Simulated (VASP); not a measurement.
Method: PBEsol GGA, VASP's PBE PAW potentials (set 64) (plane waves; VASP).

The input files of a VASP run:

### KPOINTS
```
k-points along high-symmetry lines
10
Line-mode
Reciprocal
  0.000000   0.000000   0.000000 ! GAMMA
  0.500000   0.000000   0.000000 ! M

  0.500000   0.000000   0.000000 ! M
  0.333333   0.333333   0.000000 ! K

  0.333333   0.333333   0.000000 ! K
  0.000000   0.000000   0.000000 ! GAMMA

  0.000000   0.000000   0.000000 ! GAMMA
  0.000000   0.000000   0.500000 ! A

  0.000000   0.000000   0.500000 ! A
  0.500000   0.000000   0.500000 ! L

  0.500000   0.000000   0.500000 ! L
  0.333333   0.333333   0.500000 ! H

  0.333333   0.333333   0.500000 ! H
  0.000000   0.000000   0.500000 ! A

  0.500000   0.000000   0.500000 ! L
  0.500000   0.000000   0.000000 ! M

  0.333333   0.333333   0.500000 ! H
  0.333333   0.333333   0.000000 ! K
```

File POSCAR:
```
PbO
1
    3.5435496005     0.0000000000     0.0000000000
   -1.7717748003     3.0688042619     0.0000000000
    0.0000000000     0.0000000000     6.4214973933
Pb O
2 2
Direct
  0.0000000000   0.0000000000   0.0000000000
  0.0000000000   0.0000000000   0.5000000000
  0.3333330000   0.6666670000   0.2500000000
  0.6666670000   0.3333330000   0.7500000000
```

### INCAR
```
PREC = Accurate
GGA = PS   ! PBEsol
LWAVE = .FALSE.
LASPH = .TRUE.
LMAXMIX = 4   ! l cut-off of mixed one-centre charges
SYSTEM = PbO
LREAL = .FALSE.
ENCUT = 520   ! plane-wave cut-off (eV)
ISMEAR = 0
LORBIT = 11   ! lm-projected
SIGMA = 0.05
LCHARG = .FALSE.
EDIFF = 1E-7
NELM = 100   ! most electronic steps
ALGO = Normal
ICHARG = 11   ! fixed density
```

POTCAR, in this order: Pb_d O (PBE.64 set). Program: vasp_std. Read from the step before: CHGCAR.

The resulting files:

File OUTCAR:
```
 ion  position               nearest neighbor table
   1  0.000  0.000  0.000-   3 2.60   4 2.60   4 2.60   3 2.60   4 2.60   3 2.60   2 3.21   2 3.21
  LATTYP: Found a hexagonal cell.
 ALAT       =     3.5435496005
 C/A-ratio  =     1.8121652347
 Subroutine PRICEL returns:
 Original cell was already a primitive cell.
 Subroutine GETGRP returns: Found 24 space group operations
The static configuration has the point symmetry D_3d.
 The point group associated with its full space group is D_6h.
The dynamic configuration has the point symmetry D_3d.
 Subroutine INISYM returns: Found 24 space group operations
   k-points           NKPTS =     90   k-points in BZ     NKDIM =     90   number of bands    NBANDS=     24
   number of dos      NEDOS =    301   number of ions     NIONS =      4
   total plane-waves  NPLWV =  37632
   dimension x,y,z NGX =    28 NGY =   28 NGZ =   48
   dimension x,y,z NGXF=    56 NGYF=   56 NGZF=   96
   ions per type =               2   2
   PREC   = accura    normal or accurate (medium, high low for compatibility)
   ISTART =      0    job   : 0-new  1-cont  2-samecut
   ICHARG =     11    charge: 1-file 2-atom 10-const
   ISPIN  =      1    spin polarized calculation?
   LNONCOLLINEAR =      F non collinear calculations
   LSORBIT =      F    spin-orbit coupling
   INIWAV =      1    electr: 0-lowe 1-rand  2-diag
   ENCUT  =  520.0 eV  38.22 Ry    6.18 a.u.   6.59  6.59 11.94*2*pi/ulx,y,z
   NELM   =    100;   NELMIN=  2; NELMDL= -5     # of ELM steps
   EDIFF  = 0.1E-06   stopping-criterion for ELM
   LREAL  =      F    real-space projection
   NLSPLINE    = F    spline interpolate recip. space projectors
   LMAXMIX     =    4 max onsite mixed and CHGCAR
   VOSKOWN=      0    Vosko Wilk Nusair interpolation
   EDIFFG = 0.1E-05   stopping-criterion for IOM
   NSW    =      0    number of steps for IOM
   NBLOCK =      1;   KBLOCK =      1    inner block; outer block
   IBRION =     -1    ionic relax: 0-MD 1-quasi-New 2-CG
   NFREE  =      0    steps in history (QN), initial steepest desc. (CG)
   ISIF   =      2    stress and relaxation
   ISYM   =      2    0-nonsym 1-usesym 2-fastsym
   TEIN   =    0.0    initial temperature
...
```

OSZICAR:
```
       N       E                     dE             d eps       ncg     rms          rms(c)
DAV:   1     0.451729431082E+03    0.45173E+03   -0.20554E+04  4328   0.207E+03
DAV:   2     0.304992971963E+02   -0.42123E+03   -0.41514E+03  4624   0.515E+02
DAV:   3    -0.197184731099E+02   -0.50218E+02   -0.48648E+02  5552   0.192E+02
DAV:   4    -0.216933568778E+02   -0.19749E+01   -0.19683E+01  4936   0.411E+01
DAV:   5    -0.217739991153E+02   -0.80642E-01   -0.80326E-01  6240   0.785E+00
DAV:   6    -0.217762633936E+02   -0.22643E-02   -0.22624E-02  5496   0.114E+00
DAV:   7    -0.217763260339E+02   -0.62640E-04   -0.62631E-04  6344   0.156E-01
DAV:   8    -0.217763267541E+02   -0.72019E-06   -0.72013E-06  5600   0.175E-02
DAV:   9    -0.217763267656E+02   -0.11567E-07   -0.10295E-07  4304   0.232E-03
   1 F= -.21776327E+02 E0= -.21775105E+02  d E =-.244404E-02
```

**OUTCAR**
```
 val. band max:        6.7974387039   @ k =   0.4444   0.0000   0.0000

 cond. band min:       6.8070899348   @ k =   0.3519   0.2963   0.0000



 k-point     1 :       0.0000    0.0000    0.0000
  band No.  band energies     occupation
      1     -11.1688      2.00000
      2     -10.5107      2.00000
      3     -10.1356      2.00000
      4      -9.8857      2.00000
      5      -9.8857      2.00000
      6      -9.8428      2.00000
      7      -9.8428      2.00000
      8      -9.7916      2.00000
      9      -9.7916      2.00000
     10      -9.7007      2.00000
     11      -9.5955      2.00000
     12      -9.5955      2.00000
     13      -2.6214      2.00000
     14      -1.2449      2.00000
     15       3.6827      2.00000
     16       4.3143      2.00000
     17       4.3143      2.00000
     18       4.7404      2.00000
     19       4.7404      2.00000
     20       6.4116      2.00000
     21       7.1905      0.00000
     22      12.9797      0.00000
     23      12.9797      0.00000
     24      14.6255      0.00000

 k-point     2 :       0.0556    0.0000    0.0000
  band No.  band energies     occupation
      1     -11.1510      2.00000
      2     -10.5648      2.00000
      3     -10.1320      2.00000
      4      -9.8786      2.00000
      5      -9.8711      2.00000
      6      -9.8446      2.00000
      7      -9.8363      2.00000
      8      -9.7931      2.00000
      9      -9.7419      2.00000
     10      -9.6947      2.00000
     11      -9.5993      2.00000
     12      -9.5962      2.00000
     13      -2.5758      2.00000
     14      -1.2735      2.00000
     15       3.7023      2.00000
     16       4.2860      2.00000
     17       4.3195      2.00000
     18       4.5450      2.00000
     19       4.7350      2.00000
     20       6.6549      1.99996
     21       7.1250      0.00000
     22      12.6044      0.00000
     23      12.9955      0.00000
     24      14.2519      0.00000

...
```

The density is held fixed in this step, so its total energy and stress have no physical meaning. The band edges printed in OUTCAR are not a real gap: band 21 is empty at Γ but filled at M, so it crosses the Fermi level and this structure is a metal at this level. Unless said otherwise, spin-orbit coupling is left out, though it shifts the bands of the heavy elements here.

The structure was generated: PbO was put into the NiAs type type (P6_3/mmc), which need not be its known phase. It was relaxed first, which changed the volume by +50 %.
